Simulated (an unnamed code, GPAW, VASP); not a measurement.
**Code comparison for MgS (Fm-3m, 2 atoms in the cell)**

Self-consistent single point.

```
MgS
1.0
    0.00000     2.58050     2.58050
    2.58050     0.00000     2.58050
    2.58050     2.58050     0.00000
Mg S
1 1
Direct
  0.00000   0.00000   0.00000
  0.50000   0.50000   0.50000
```

Shared settings, as the unnamed code writes them: kpoints.mp_grid.grid = 3 3 3; scf.occupations.method = fermi_dirac; scf.occupations.width = 0.0007 Ry. Potentials and cutoffs stand in the table.

| code | model | pressure (GPa) | gap on the mesh (eV) | cutoff |
|---|---|---|---|---|
| GPAW | PBE, GPAW PAW datasets PBE (gpaw-data 1.0.1) | 4.76 | 3.880 | 800 eV |
| VASP | PBE, VASP's PBE PAW potentials (set 64) | 4.41 | – | 300 eV |
| unnamed code | PBE, default PAW files | 4.87 | 3.877 | 30.9 Ry |

A dash marks a value that a program does not give, or that is left out as unsure.

No gap is tabulated for VASP: it is not read from that output, or partly filled or unconverged empty levels leave it unsure.

Gaps are read on the mesh. Another mesh or the band path gives a smaller gap, so these values are not converged in the mesh.

The spread over the programs that give each value: pressure within 0.46 GPa; gap on the mesh within 0.003 eV.

The unnamed code's pressure is given at a fixed set of plane waves, as the other plane-wave codes print theirs.

On the base mesh (9 9 9) the same programs gave: GPAW pressure 3.08 GPa, gap on the mesh 2.976 eV; the unnamed code pressure 3.19 GPa, gap on the mesh 2.972 eV; VASP pressure 2.73 GPa.

The values differ from the base mesh's, so the mesh still matters here: the table compares the programs at equal settings.

VASP's run is marked for a possible Pulay error in its stress at this cutoff; no cutoff test was made.

The starting cell has typed, rounded lattice constants, without a prior relaxation at this level. Its lattice was rescaled by a random factor within 2.5 % of one.

Left out of this page: Quantum ESPRESSO, ABINIT, Elk, FLEUR and SIESTA (not drawn, or without a comparable value); CP2K (on another mesh).

Keys are those of the unnamed code.
